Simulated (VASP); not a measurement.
# Al16CN15 (a cell with a defect) in VASP: a series of runs

Al16CN15 (a cell with a defect) is run at these levels: PBE, HSE06; tasks: single point.

All numbers are computed with VASP 6.6.1; they aren't measurements. Logs are shortened: lines on timing, memory, paths and dates and some standing lists are left out, and cuts for length are marked.

### 1 The cell of the first run

The cell holds a defect, 32 atoms: a = 7.566 Å, b = 7.566 Å, c = 7.566 Å, α = 109.47°, β = 109.47°, γ = 109.47°.

### 2 Single point, PBE

INCAR reads:

```
PREC = Accurate ; ENCUT = 520
EDIFF = 1E-6 ; ISMEAR = 0
SIGMA = 0.01 ; LREAL = Auto
LASPH = True ; NELM = 100
ALGO = Normal ; ISIF = 2
LWAVE = False ; LCHARG = True
GGA = PE ; LELF = True
LVHAR = True ; NBANDS = 86
NELECT = 128.0 ; LUSENCCL = False
```

KPOINTS reads:

```
Automatic mesh
0
Gamma
  2 2 2
```

POSCAR reads:

```
Al16CN15
1.0
   -4.3679871192      4.3679871192     -4.3679871192
    4.3679871192      4.3679871192      4.3679871192
    4.3679871192     -4.3679871192     -4.3679871192
Al C N
16 1 15
Direct
    0.0000000000      0.0000318086      0.0000000000
    0.2496553613      0.5017520008      0.2496553613
    0.4979033605     -0.0017520008      0.4979033605
    0.7499681914      0.4999681914      0.7499681914
    0.7503446387      0.2520966395      0.0000000000
    0.0000000000      0.7500000000      0.2500318086
    0.2482479992      0.2479033605      0.4979033605
    0.5020966395      0.7500000000      0.7503446387
    0.5020966395      0.5003446387      0.0000000000
    0.7517520008     -0.0003446387      0.2496553613
    0.0000000000      0.5003446387      0.5020966395
    0.2496553613     -0.0003446387      0.7517520008
    0.2500318086      0.7500000000      0.0000000000
    0.4979033605      0.2479033605      0.2482479992
    0.7503446387      0.7500000000      0.5020966395
    0.0000000000      0.2520966395      0.7503446387
    0.0000000000      0.7500000000      0.0000000000
    0.2513880140      0.2545370056      0.2513880140
    0.5000000000      0.7500000000      0.5000000000
    0.7468510083      0.2454629944      0.7468510083
    0.7486119860      0.0031489917      0.0000000000
    0.0000000000      0.4986119860      0.2531489917
    0.2513880140      0.0013880140      0.5045370056
    0.4954629944      0.4968510083      0.7468510083
    0.5000000000      0.2500000000      0.0000000000
    0.7486119860      0.7500000000      0.2531489917
    0.0000000000      0.2500000000      0.5000000000
    0.2531489917      0.7500000000      0.7486119860
    0.2531489917      0.4986119860      0.0000000000
    0.5045370056      0.0013880140      0.2513880140
    0.7468510083      0.4968510083      0.4954629944
    0.0000000000      0.0031489917      0.7486119860
```

Potentials or basis: VASP PAW PBE potentials, release 64 (Al, C, N).

Launch:

```sh
$ cat potpaw_PBE.64/Al/POTCAR potpaw_PBE.64/C/POTCAR potpaw_PBE.64/N/POTCAR > POTCAR
$ mpirun -np 1 vasp_std > vasp.out
```

OUTCAR:

```text
PREC = Accurate
   ENCUT = 520
   EDIFF = 1E-6
   ISMEAR = 0
   LREAL = Auto
   LASPH = True
   NELM = 100
   ISIF = 2
   GGA = PE
   NELECT = 128.0

 ion  position               nearest neighbor table
   1  0.000  0.000  0.000-  17 1.89  18 1.91  21 1.91  32 1.91   7 3.08   8 3.08  14 3.08  15 3.08
                            10 3.08  12 3.08   6 3.09  13 3.09   4 3.09  16 3.10   2 3.10   5 3.10
   2  0.250  0.502  0.250-  18 1.88  19 1.89  22 1.89  29 1.89   3 3.07  13 3.08   6 3.08   5 3.08
                            16 3.08   8 3.09  15 3.09   1 3.10   7 3.10  14 3.10   9 3.10  11 3.10
   3  0.498  0.998  0.498-  20 1.88  19 1.89  23 1.89  30 1.89   2 3.07   6 3.08  13 3.08   7 3.08
                            14 3.08  15 3.09   8 3.09   4 3.10  12 3.10  10 3.10   5 3.10  16 3.10
   4  0.750  0.500  0.750-  17 1.89  20 1.91  24 1.91  31 1.91  15 3.08  16 3.08   5 3.08   8 3.08
                             9 3.08  11 3.08   1 3.09   6 3.09  13 3.09  14 3.10   3 3.10   7 3.10
   5  0.750  0.252  0.000-  21 1.88  25 1.89  22 1.89  20 1.89   9 3.07   6 3.08   4 3.08   2 3.08
                            16 3.08  12 3.09  14 3.09   1 3.10   8 3.10  11 3.10  10 3.10   3 3.10
   6  0.000  0.750  0.250-  17 1.89  23 1.91  22 1.91  26 1.91   3 3.08   5 3.08   7 3.08   9 3.08
                             2 3.08  10 3.08   1 3.09  13 3.09   4 3.09  15 3.10  11 3.10  12 3.10
   7  0.248  0.248  0.498-  24 1.88  27 1.89  18 1.89  23 1.89  10 3.07   6 3.08   1 3.08   3 3.08
                            14 3.08  11 3.09  16 3.09   4 3.10   2 3.10  12 3.10   8 3.10   9 3.10
   8  0.502  0.750  0.750-  28 1.88  19 1.89  21 1.89  24 1.89  15 3.07   4 3.08   1 3.08  10 3.08
                             9 3.08   2 3.09   3 3.09  13 3.10   5 3.10   7 3.10  11 3.10  12 3.10
   9  0.502  0.500  0.000-  29 1.88  25 1.89  26 1.89  24 1.89   5 3.07   4 3.08   6 3.08   8 3.08
[... 17 lines left out ...]
  19  0.500  0.750  0.500-   2 1.89   3 1.89   8 1.89  15 1.89
  20  0.747  0.245  0.747-   3 1.88   5 1.89  16 1.89   4 1.91
  21  0.749  0.003  0.000-   5 1.88  10 1.89   8 1.89   1 1.91
  22  0.000  0.499  0.253-  11 1.88   5 1.89   2 1.89   6 1.91
[... 8 lines left out ...]
  31  0.747  0.497  0.495-  14 1.88  11 1.89  15 1.89   4 1.91
  32  0.000  0.003  0.749-  16 1.88  15 1.89  12 1.89   1 1.91

  LATTYP: Found a body centered cubic cell.
 ALAT       =     8.7359742384

  Lattice vectors:

 A1 = (  -4.3679871192,   4.3679871192,  -4.3679871192)
 A2 = (   4.3679871192,   4.3679871192,   4.3679871192)
 A3 = (   4.3679871192,  -4.3679871192,  -4.3679871192)

Analysis of symmetry for initial positions (statically):
=====================================================================
 Subroutine PRICEL returns:
 Original cell was already a primitive cell.

 Routine SETGRP: Setting up the symmetry group for a
 body centered cubic supercell.

 Subroutine GETGRP returns: Found 24 space group operations
 (whereof  6 operations were pure point group operations)
 out of a pool of 48 trial point group operations.

The static configuration has the point symmetry C_3v.
 The point group associated with its full space group is T_d .

Analysis of symmetry for dynamics (positions and initial velocities):
=====================================================================
 Subroutine PRICEL returns:
 Original cell was already a primitive cell.

 Routine SETGRP: Setting up the symmetry group for a
 body centered cubic supercell.

 Subroutine GETGRP returns: Found 24 space group operations
 (whereof  6 operations were pure point group operations)
 out of a pool of 48 trial point group operations.

The dynamic configuration has the point symmetry C_3v.
 The point group associated with its full space group is T_d .

 Subroutine INISYM returns: Found 24 space group operations
 (whereof  6 operations are pure point group operations),
 and found     1 'primitive' translations

----------------------------------------------------------------------------------------

                                     Primitive cell

  volume of cell :     333.3527

  direct lattice vectors                    reciprocal lattice vectors
    -4.367987119  4.367987119 -4.367987119     0.000000000  0.114469202 -0.114469202
     4.367987119  4.367987119  4.367987119     0.114469202  0.114469202  0.000000000
     4.367987119 -4.367987119 -4.367987119     0.114469202  0.000000000 -0.114469202

  length of vectors
     7.565575617  7.565575617  7.565575617     0.161883898  0.161883898  0.161883898

  position of ions in fractional coordinates (direct lattice)
     0.000000000  0.000031809  0.000000000
     0.249655361  0.501752001  0.249655361
     0.497903360  0.998247999  0.497903360
     0.749968191  0.499968191  0.749968191
     0.750344639  0.252096640  0.000000000
     0.000000000  0.750000000  0.250031809
[... 24 lines left out ...]
     0.746851008  0.496851008  0.495462994
     0.000000000  0.003148992  0.748611986

  ion indices of the primitive-cell ions
   primitive index   ion index
                 1           1
                 2           2
                 3           3
                 4           4
                 5           5
                 6           6
[... 24 lines left out ...]
                31          31
                32          32

----------------------------------------------------------------------------------------

 KPOINTS: Automatic mesh

Automatic generation of k-mesh.
 Grid dimensions read from file:
 generate k-points for:    2    2    2

 Generating k-lattice:

  Cartesian coordinates                     Fractional coordinates (reciprocal lattice)
     0.000000000  0.057234601 -0.057234601     0.500000000  0.000000000  0.000000000
     0.057234601  0.057234601  0.000000000     0.000000000  0.500000000  0.000000000
     0.057234601  0.000000000 -0.057234601     0.000000000  0.000000000  0.500000000

  Length of vectors
     0.080941949  0.080941949  0.080941949

  Shift w.r.t. Gamma in fractional coordinates (k-lattice)
     0.000000000  0.000000000  0.000000000

 Subroutine IBZKPT returns following result:
 ===========================================

 Found      3 irreducible k-points:

 Following reciprocal coordinates:
            Coordinates               Weight
  0.000000  0.000000  0.000000      1.000000
  0.500000  0.000000  0.000000      6.000000
  0.500000  0.500000  0.500000      1.000000
   k-points           NKPTS =      3   k-points in BZ     NKDIM =      3   number of bands    NBANDS=     86
   number of dos      NEDOS =    301   number of ions     NIONS =     32
   total plane-waves  NPLWV = 175616
   dimension x,y,z NGX =    56 NGY =   56 NGZ =   56
   dimension x,y,z NGXF=   112 NGYF=  112 NGZF=  112
   ions per type =              16   1  15
   NGX,Y,Z   is equivalent  to a cutoff of  12.31, 12.31, 12.31 a.u.
   NGXF,Y,Z  is equivalent  to a cutoff of  24.61, 24.61, 24.61 a.u.
 SYSTEM =  unknown system
   PREC   = accura    normal or accurate (medium, high low for compatibility)
   ISTART =      0    job   : 0-new  1-cont  2-samecut
   ICHARG =      2    charge: 1-file 2-atom 10-const
   ISPIN  =      1    spin polarized calculation?
   LNONCOLLINEAR =      F non collinear calculations
   LSORBIT =      F    spin-orbit coupling
   LASPH  =      T    aspherical Exc in radial PAW
   ENCUT  =  520.0 eV  38.22 Ry    6.18 a.u.  14.07 14.07 14.07*2*pi/ulx,y,z
   NELM   =    100;   NELMIN=  2; NELMDL= -5     # of ELM steps
   EDIFF  = 0.1E-05   stopping-criterion for ELM
   LREAL  =      T    real-space projection
   EDIFFG = 0.1E-04   stopping-criterion for IOM
   NSW    =      0    number of steps for IOM
   IBRION =     -1    ionic relax: 0-MD 1-quasi-New 2-CG
   NFREE  =      0    steps in history (QN), initial steepest desc. (CG)
   ISIF   =      2    stress and relaxation
   ISYM   =      2    0-nonsym 1-usesym 2-fastsym
   POTIM  = 0.5000    time-step for ionic-motion
   TEBEG  =    0.0;   TEEND  =   0.0 temperature during run
   PSTRESS=    0.0 pullay stress
   NELECT =     128.0000    total number of electrons
   NUPDOWN=      -1.0000    fix difference up-down
   EMIN   =  10.00;   EMAX   =-10.00  energy-range for DOS
   EFERMI =   0.00;   METHOD = LEGACY
   ISMEAR =     0;   SIGMA  =   0.01  broadening in eV -4-tet -1-fermi 0-gaus
   EFERMI_NEDOS =   21; number of points for ismear=-14 and -15
   IALGO  =     38    algorithm
   IMIX   =      4    mixing-type and parameters
     AMIX     =   0.40;   BMIX     =  1.00
     AMIX_MAG =   1.60;   BMIX_MAG =  1.00
  volume/ion in A,a.u.               =      10.42        70.30
  Fermi-wavevector in a.u.,A,eV,Ry     =   1.189899  2.248583 19.263943  1.415860
  Thomas-Fermi vector in A             =   2.325996
   LORBIT       =      0    0 simple, 1 ext, 2 COOP (PROOUT), +10 PAW based schemes
   GGA     = PE    functional components
   LHFCALC =     F    Hartree Fock is set to
   AEXX    =    0.0000 exact exchange contribution
   IVDW    =     0    specifies the selected vdW correction
   LEPSILON=     F    determine dielectric tensor
   LRPA    =     F    only Hartree local field effects (RPA)
 non-spin polarized calculation
 Gauss-broadening in eV      SIGMA  =   0.01
  energy-cutoff  :      520.00
  volume of cell :      333.35
 maximum number of plane-waves:      8992
   NGX = 29   NGY = 29   NGZ = 29

 number of electron     127.9999992 magnetization

 Free energy of the ion-electron system (eV)
  ---------------------------------------------------
  ext. energy  EPLUGINS =         0.00000000
  ---------------------------------------------------
  free energy    TOTEN  =      -226.59910057 eV

  energy without entropy =     -226.59910057  energy(sigma->0) =     -226.59910057

 E-fermi :   6.9139     XC(G=0): -10.9819

 val. band max:        6.8520052464   @ k =   0.0000   0.0000   0.0000
 cond. band min:       9.2341347511   @ k =   0.0000   0.0000   0.0000
 fundamental gap:      2.3821295048
 Fermi energy:         6.9138592717

 k-point     1 :       0.0000    0.0000    0.0000
  band No.  band energies     occupation
      1      -9.0290      2.00000
      2      -7.2684      2.00000
      3      -7.2684      2.00000
      4      -7.1845      2.00000
      5      -7.1845      2.00000
      6      -7.1845      2.00000
[... 226 lines left out ...]
     75      12.2482      0.00000
     76      12.2482      0.00000
 [bands above 76 left out]

------------------------ aborting loop because EDIFF is reached ----------------------------------------

  FORCE on cell =-STRESS in cart. coord.  units (eV):
  Direction    XX          YY          ZZ          XY          YZ          ZX
  --------------------------------------------------------------------------------------
  -------------------------------------------------------------------------------------
  Total       24.5480891     24.5480891     24.5480891      0.0000000      0.0000000      0.0000000
  in kB      117.9843041    117.9843041    117.9843041      0.0000000      0.0000000      0.0000000
  external PRESSURE =     117.9843041 kB  Pullay stress =       0.0000000 kB

 VOLUME and BASIS-vectors are now :
 -----------------------------------------------------------------------------
  energy-cutoff  :      520.00
  volume of cell :      333.35
      direct lattice vectors                 reciprocal lattice vectors
    -4.367987119  4.367987119 -4.367987119     0.000000000  0.114469202 -0.114469202
     4.367987119  4.367987119  4.367987119     0.114469202  0.114469202  0.000000000
     4.367987119 -4.367987119 -4.367987119     0.114469202  0.000000000 -0.114469202

 POSITION                                       TOTAL-FORCE (eV/Angst)
 -----------------------------------------------------------------------------------
      0.00014      0.00014      0.00014        -0.007011     -0.007011     -0.007011
      2.19165      2.19165      0.01066        -0.013390     -0.013390     -0.012287
      4.36033      4.36033      0.01066         0.013390      0.013390     -0.012287
      2.18385      2.18385     -4.36785         0.007011      0.007011     -0.007011
     -2.17634      4.37865     -2.17634        -0.013390     -0.012287     -0.013390
      4.36813      2.18385      2.18385        -0.007011      0.007011      0.007011
[... 24 lines left out ...]
      1.07218      3.26830     -3.25617        -0.017794      0.014710      0.017794
      3.28368     -3.25617     -3.25617        -0.014710      0.017794      0.017794
 -----------------------------------------------------------------------------------
    total drift:                               -0.000010     -0.000010      0.000010

  FREE ENERGIE OF THE ION-ELECTRON SYSTEM (eV)
  ---------------------------------------------------
  free  energy   TOTEN  =      -226.5991005738 eV

  energy  without entropy=     -226.5991005738  energy(sigma->0) =     -226.59910057
```

It took 42 s on 1 × NVIDIA H100 80GB with 1 thread of AMD EPYC 7R13 (Zen 3), shared host; peak memory 1.4 GiB.

What came out:

| Property | Result |
| --- | --- |
| Free energy | -226.5991 eV |
| Largest force | 0.029 eV/Å |

Forces in eV/Å, atoms in the order of the input:
```
Al  -0.007 -0.007 -0.007
Al  -0.013 -0.013 -0.012
Al   0.013  0.013 -0.012
Al   0.007  0.007 -0.007
Al  -0.013 -0.012 -0.013
Al  -0.007  0.007  0.007
Al   0.012  0.013 -0.013
Al   0.013 -0.013  0.012
Al   0.013 -0.012  0.013
Al   0.012 -0.013  0.013
Al  -0.012  0.013  0.013
Al  -0.013  0.012  0.013
Al   0.007 -0.007  0.007
Al   0.013  0.012 -0.013
Al  -0.013  0.013  0.012
Al  -0.012 -0.013 -0.013
C    0.000  0.000  0.000
N    0.018  0.018 -0.015
N    0.000  0.000  0.000
N   -0.018 -0.018 -0.015
N    0.018 -0.015  0.018
N   -0.015 -0.018 -0.018
N    0.018  0.015 -0.018
N    0.015 -0.018  0.018
N    0.000  0.000  0.000
N    0.018 -0.018  0.015
N    0.000  0.000  0.000
N   -0.018  0.018  0.015
N   -0.018 -0.015 -0.018
N    0.015  0.018 -0.018
N   -0.018  0.015  0.018
N   -0.015  0.018  0.018
```

Levels at points of the mesh, in eV from the Fermi level:
```tsv
k point	band 60	band 61	band 62	band 63	band 64	band 65	band 66	band 67	band 68	band 69
(0.00, 0.00, 0.00)	-1.16	-1.16	-0.06	-0.06	-0.06	2.32	2.32	2.33	3.47	6.74
(0.50, 0.00, 0.00)	-1.49	-1.07	-0.39	-0.39	-0.13	4.15	4.19	4.32	4.35	4.36
(0.50, 0.50, 0.50)	-1.45	-1.45	-0.30	-0.30	-0.30	4.90	4.90	4.94	4.94	4.94
```

Caveat: the k points lie up to 0.51 Å⁻¹ apart; the cell carries a net charge on a neutralising background, which shifts energy and pressure; the cell is charged against a uniform background, so pressure and absolute levels hang on convention.

(Part 1 of 2 ends here.)
